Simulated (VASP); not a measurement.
# Gap, carriers and strain in SiPb, part 3 of 3

The runs below take SiPb at its given cell and follow the band edges through several levels. The cell is generated by rule, not measured, and may not be a known phase.

VASP 6.6.1, plane waves and PAW; the level of theory is named at each step.

Still holding for the runs below: The k-mesh is coarse for a metal.

So far. Step 3 (Bands on a dense mesh): At -9.3 GPa the cell is away from the equilibrium volume of this level: left free, it would shrink. Step 5 (Orbitals for bands with HSE06): The run ends at a pressure of -7.39 GPa.

The structure was built from a prototype and need not be the compound's stable phase.

## 6. Bands with HSE06

This step: HSE06; plane waves and PAW (Pb_d, Si); invented cell (VASP 6.6.1).

A quarter of screened exact exchange corrects much of the semilocal gap error; its cost forces a coarser mesh.

INCAR

```
SYSTEM = SiPb
PREC = Accurate
ENCUT = 400
EDIFF = 1E-06
NELM = 100
ISMEAR = 0
SIGMA = 0.02
LREAL = .FALSE.
ALGO = Normal
LHFCALC = .TRUE.
AEXX = 0.25
GGA = PE
HFSCREEN = 0.2
LASPH = .TRUE.
NBANDS = 15
PRECFOCK = Fast
LORBIT = 11
LWAVE = .FALSE.
LCHARG = .FALSE.
KPAR = 4
ISIF = 2
```

POSCAR

```
SiPb
1.0
    3.9889100000      0.0000000000      0.0000000000
    0.0000000000      3.9889100000      0.0000000000
    0.0000000000      0.0000000000      3.9889100000
Pb Si
1 1
Direct
    0.0000000000      0.0000000000      0.0000000000
    0.5000000000      0.5000000000      0.5000000000
```

KPOINTS

```
Automatic mesh
0
Gamma
4 4 4
0 0 0
```

KPOINTS_OPT

```
Line mode
8
Line-mode
Reciprocal
  0.00000000   0.00000000   0.00000000 GAMMA
  0.00000000   0.50000000   0.00000000 X

  0.00000000   0.50000000   0.00000000 X
  0.50000000   0.50000000   0.00000000 M

  0.50000000   0.50000000   0.00000000 M
  0.00000000   0.00000000   0.00000000 GAMMA

  0.00000000   0.00000000   0.00000000 GAMMA
  0.50000000   0.50000000   0.50000000 R

  0.50000000   0.50000000   0.50000000 R
  0.00000000   0.50000000   0.00000000 X

  0.50000000   0.50000000   0.00000000 M
  0.50000000   0.50000000   0.50000000 R
```

PAW data sets: Pb_d and Si (PBE family, release 64).

The WAVECAR or CHGCAR of an earlier step is read.

Command:

```
$ mpirun -np 4 vasp_std
```

The program printed:

```text
[banner, memory and clock lines left out]
running    4 mpi-ranks, on    1 nodes
 distrk:  each k-point on    1 cores,    4 groups
 distr:  one band on    1 cores,    1 groups

 POSCAR found type information on POSCAR PbSi
 POSCAR found :  2 types and       2 ions
 LDA part: xc-table for (Slater+PW92), standard interpolation
 found WAVECAR, reading the header
 POSCAR, INCAR and KPOINTS ok, starting setup
 FFT: planning ... GRIDC
 FFT: planning ... GRID_SOFT
 FFT: planning ... GRID
 reading WAVECAR
 the WAVECAR file was read successfully
 initial charge from wavefunction
 entering main loop
       N       E                     dE             d eps       ncg     rms          rms(c)
DAV:   1    -0.838259565939E+01   -0.83826E+01   -0.43709E-01   349   0.784E+00    0.158E+00
DAV:   2    -0.838305842610E+01   -0.46277E-03   -0.15499E-02   384   0.978E-01    0.104E+00
DAV:   3    -0.838231776059E+01    0.74067E-03   -0.28664E-03   392   0.558E-01    0.587E-01
DAV:   4    -0.838220563472E+01    0.11213E-03   -0.36812E-04   391   0.193E-01    0.325E-01
DAV:   5    -0.838216170691E+01    0.43928E-04   -0.43514E-05   384   0.616E-02    0.182E-01
DAV:   6    -0.838214721893E+01    0.14488E-04   -0.14962E-05   405   0.299E-02    0.102E-01
DAV:   7    -0.838214407181E+01    0.31471E-05   -0.54363E-06   391   0.172E-02    0.566E-02
DAV:   8    -0.838214388566E+01    0.18615E-06   -0.15909E-06   377   0.984E-03
   1 F= -.83821439E+01 E0= -.83817800E+01  d E =-.727802E-03
 Start KPOINTS_OPT (optional k-point list driver)
k-point batch [1-10\48]
       N       E                     dE             ncg
DAV:   1     0.176649170087E+03   -0.22231E+04      307
DAV:   2    -0.130494424765E+04   -0.14816E+04      314
DAV:   3    -0.140995833958E+04   -0.10501E+03      377
DAV:   4    -0.141323101099E+04   -0.32727E+01      336
DAV:   5    -0.141334252459E+04   -0.11151E+00      393
DAV:   6    -0.141334942986E+04   -0.69053E-02      413
DAV:   7    -0.141334950807E+04   -0.78205E-04      385
DAV:   8    -0.141334950884E+04   -0.77616E-06      270
[...]
k-point batch [41-48\48]
       N       E                     dE             ncg
DAV:   1     0.732622325172E+03   -0.45292E+04      240
DAV:   2    -0.342852360671E+03   -0.10755E+04      261
DAV:   3    -0.412395770158E+03   -0.69543E+02      303
DAV:   4    -0.414195300805E+03   -0.17995E+01      355
DAV:   5    -0.414250246968E+03   -0.54946E-01      361
DAV:   6    -0.414252457223E+03   -0.22103E-02      400
DAV:   7    -0.414252480007E+03   -0.22784E-04      360
DAV:   8    -0.414252480249E+03   -0.24171E-06      274
```

Wall time 4 min (4 MPI ranks of AMD EPYC 7R43, shared host); peak memory 0.91 GiB; 16 min of CPU time.

Parts of OUTCAR (step 6):

```text
   k-points           NKPTS =     10   k-points in BZ     NKDIM =     64   number of bands    NBANDS=     15

   NELECT =      18.0000    total number of electrons

  exchange ACFDT corr.  =         0.00000000  see jH, gK, PRB 81, 115126

 E-fermi :   4.7575

 k-point     1 :       0.0000    0.0000    0.0000
  band No.  band energies     occupation
    ...
      6      -7.0531      2.00000
      7      -0.5315      2.00000
      8       4.3621      2.00000
      9       4.3621      2.00000
     10       4.3621      2.00000
     11       9.0520      0.00000
     12       9.0520      0.00000
     13      11.2377      0.00000
     14      11.2377      0.00000
     15      11.2377      0.00000

  Total       -3.4729649     -3.4729649     -3.4729649     -0.0000000     -0.0000000      0.0000000
  in kB      -87.6694475    -87.6694475    -87.6694475     -0.0000000     -0.0000000      0.0000000
  external PRESSURE =     -87.6694475 kB  Pullay stress =       0.0000000 kB

 POSITION                                       TOTAL-FORCE (eV/Angst)
 -----------------------------------------------------------------------------------
      0.00000      0.00000      0.00000         0.000000      0.000000      0.000000
      1.99446      1.99446      1.99446         0.000000      0.000000      0.000000
 -----------------------------------------------------------------------------------
    total drift:                               -0.000002      0.000002      0.000000

  FREE ENERGIE OF THE ION-ELECTRON SYSTEM (eV)
  ---------------------------------------------------
  free  energy   TOTEN  =        -8.3821438857 eV

  energy  without entropy=       -8.3814160835  energy(sigma->0) =       -8.38177998

[... 7 parts as in an earlier step ...]

[... 9 further parts left out ...]
```

The k-mesh is coarse for exact exchange; levels may shift by about 0.1 eV on a finer one.

This step gave:

```
SCF cycles              : 8
free energy (TOTEN)     : -8.382 eV
energy at zero smearing : -8.382 eV
Fermi energy            : 4.758 eV
pressure                : -8.767 GPa
```

The electronic bands at the labelled points (eV, zero at the Fermi level; # counts the bands kept):

| point | #1 | #2 | #3 | #4 | #5 | #6 | #7 | #8 |
| --- | --- | --- | --- | --- | --- | --- | --- | --- |
| Γ | -11.81 | -5.29 | -0.40 | -0.40 | -0.40 | 4.29 | 4.29 | 6.48 |
| 0.57 of the way | -11.02 | -7.00 | -0.57 | 0.45 | 0.45 | 3.34 | 4.49 | 4.49 |
| X | -9.84 | -8.73 | 0.59 | 1.11 | 1.66 | 1.66 | 2.73 | 2.73 |
| 0.43 of the way | -9.48 | -8.33 | -1.61 | -1.58 | 1.84 | 3.17 | 3.35 | 3.76 |
| M | -8.66 | -7.36 | -4.02 | -4.02 | 2.18 | 4.21 | 4.91 | 4.91 |
| 0.43 of the way | -10.25 | -7.13 | -3.03 | -0.19 | 1.16 | 2.37 | 4.20 | 5.43 |
| Γ | -11.81 | -5.29 | -0.40 | -0.40 | -0.40 | 4.29 | 4.29 | 6.48 |
| 0.43 of the way | -10.48 | -6.74 | -1.81 | -1.81 | 0.85 | 3.80 | 3.84 | 3.84 |
| R | -7.76 | -6.65 | -1.27 | -1.27 | -1.27 | -1.06 | -1.06 | -1.06 |
| 0.43 of the way | -8.67 | -7.48 | -2.34 | -2.34 | -0.50 | -0.02 | 3.03 | 3.52 |
| X | -9.84 | -8.73 | 0.59 | 1.11 | 1.66 | 1.66 | 2.73 | 2.73 |
| jump to M | -8.66 | -7.36 | -4.02 | -4.02 | 2.18 | 4.21 | 4.91 | 4.91 |
| 0.43 of the way | -8.36 | -7.12 | -3.47 | -3.47 | 0.51 | 1.42 | 2.53 | 2.53 |
| R | -7.76 | -6.65 | -1.27 | -1.27 | -1.27 | -1.06 | -1.06 | -1.06 |

Of the projections kept (Pb, Si), the largest for each band there; the rest of the weight can lie on other orbitals:

| point | #1 | #2 | #3 | #4 | #5 | #6 | #7 | #8 |
| --- | --- | --- | --- | --- | --- | --- | --- | --- |
| Γ | Pb 0.74 | Pb 0.50 | Si 0.53 | Si 0.53 | Si 0.53 | Pb 1.00 | Pb 1.00 | Pb 0.63 |
| X | Pb 0.97 | Si 0.90 | Si 0.55 | Pb 0.60 | Si 0.95 | Si 0.95 | Pb 1.00 | Pb 1.00 |
| M | Pb 1.00 | Si 0.98 | Pb 0.59 | Pb 0.59 | Si 1.00 | Pb 1.00 | Pb 0.55 | Pb 0.55 |
| Γ | Pb 0.74 | Pb 0.50 | Si 0.53 | Si 0.53 | Si 0.53 | Pb 1.00 | Pb 1.00 | Pb 0.63 |
| R | Pb 1.00 | Si 1.00 | Si 0.89 | Si 0.89 | Si 0.89 | Pb 1.00 | Pb 1.00 | Pb 1.00 |
| X | Pb 0.97 | Si 0.90 | Si 0.55 | Pb 0.60 | Si 0.95 | Si 0.95 | Pb 1.00 | Pb 1.00 |

The electronic bands as a text plot (rows in eV, shown from -8.0 to 6.5 only):

```
    6.2 |**                       *
    5.6 |  *                ******
    5.0 |  **         ****** ***** ****             ***
    4.4 |*****      ******  *   ***      **         **    *
    3.8 |     *    ***   ***   *       **          *  *** **
    3.2 |    * * ***      **         **    *       *
    2.6 |     * ***         *            **            *** **
    2.0 |       ************ **                  **      **
    1.4 |      **           ***      **          **   **** ***
    0.7 |    ** *            ***       **  ***      ***  *  * *
    0.1 |   *  * *             *** **           *  *** **    *
   -0.5 |******   *         *   *****       **   ***         ***
   -1.1 |                            **  **   *****   *       ***
   -1.7 |          *      **   *       **  ***      **         *
   -2.3 |           *        **          *****  ****          *
   -2.9 |                   *                                *
   -3.5 |            *   ***                               **
   -4.1 |             ****                                *
   -4.7 |
   -5.3 |**                     ***
   -5.9 |  *                   *   **
   -6.5 |   *                **      ****   *****              **
   -7.1 |    *         **   *            ***     **       *****
   -7.7 |     *      **  ***                *****  ***        ***
         Γ      X      M          Γ            R        X|M     R
```

## 7. What came out

```yaml
gap_pbesol: none
gap_with_spin_orbit_coupling: none
gap_hse06_without_spin_orbit_coupling: none
```

**Reading.** At this level the bands overlap or touch. Masses were not obtained, since there is no gap at this level. The strain response was not obtained, since there is no gap at this level.

[Lines on the potential files, build, host, timing and source positions are cut from VASP's logs without a mark.]

[Logs are printed without paths, hosts, clocks, repeated set-up lines and the standing remarks that a program may print on its own settings, such as how far it seeks lower states.]

[Hosts, paths, dates, database ids (printed as entryN), source tags and the programs' standing remarks are cut or masked in the printed files.]

[In band tables of VASP the shares of atoms and orbitals are scaled to a sum of 1 inside the atoms' spheres.]
